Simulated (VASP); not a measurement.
The cell holds one C (diamond) (100) slab, with vacuum along c, ions free to move until forces fall under 0.03 eV/Å, no reconstruction beyond this cell, dipole correction on.

Input:

```yaml
crystal:
  lattice:
    - [2.52667, 0.00000, 0.00000]
    - [0.00000, 2.52667, 0.00000]
    - [0.00000, 0.00000, 29.31925]
  atoms:
    - { symbol: C, position: [0.25000, 0.50000, 0.27377] }
    - { symbol: C, position: [0.25000, 0.00000, 0.30071] }
    - { symbol: C, position: [0.75000, 0.00000, 0.33237] }
    - { symbol: C, position: [0.75000, 0.50000, 0.36251] }
    - { symbol: C, position: [0.25000, 0.50000, 0.39313] }
    - { symbol: C, position: [0.25000, 0.00000, 0.42362] }
    - { symbol: C, position: [0.75000, 0.00000, 0.45417] }
    - { symbol: C, position: [0.75000, 0.50000, 0.48471] }
    - { symbol: C, position: [0.25000, 0.50000, 0.51529] }
    - { symbol: C, position: [0.25000, 0.00000, 0.54583] }
    - { symbol: C, position: [0.75000, 0.00000, 0.57638] }
    - { symbol: C, position: [0.75000, 0.50000, 0.60687] }
    - { symbol: C, position: [0.25000, 0.50000, 0.63749] }
    - { symbol: C, position: [0.25000, 0.00000, 0.66763] }
    - { symbol: C, position: [0.75000, 0.00000, 0.69929] }
    - { symbol: C, position: [0.75000, 0.50000, 0.72623] }
```

Level of theory: PBE GGA, VASP's PBE PAW potentials (set 64) (plane waves; VASP 6.6.1). Run with 450 eV cut-off, 11×11×1 Γ-centred mesh, first-order Methfessel-Paxton smearing of 0.10 eV, potentials C.

Slab and bulk use different k-meshes, so the surface energy is good to a few per cent at best.

The surface energy is 8.44 J/m² and the work function is 7.27 eV. The band gap (on the k-mesh) comes out as none (metal, semimetal or under 0.01 eV). These values are for the unreconstructed 1×1 surface, with no starting moments set. The real clean surface forms rows of dimers (2×1), which this cell can't hold; they lower the surface energy and open a gap between the dangling-bond states.

The cell is a thin slab with vacuum, built from C (diamond): (100) face.
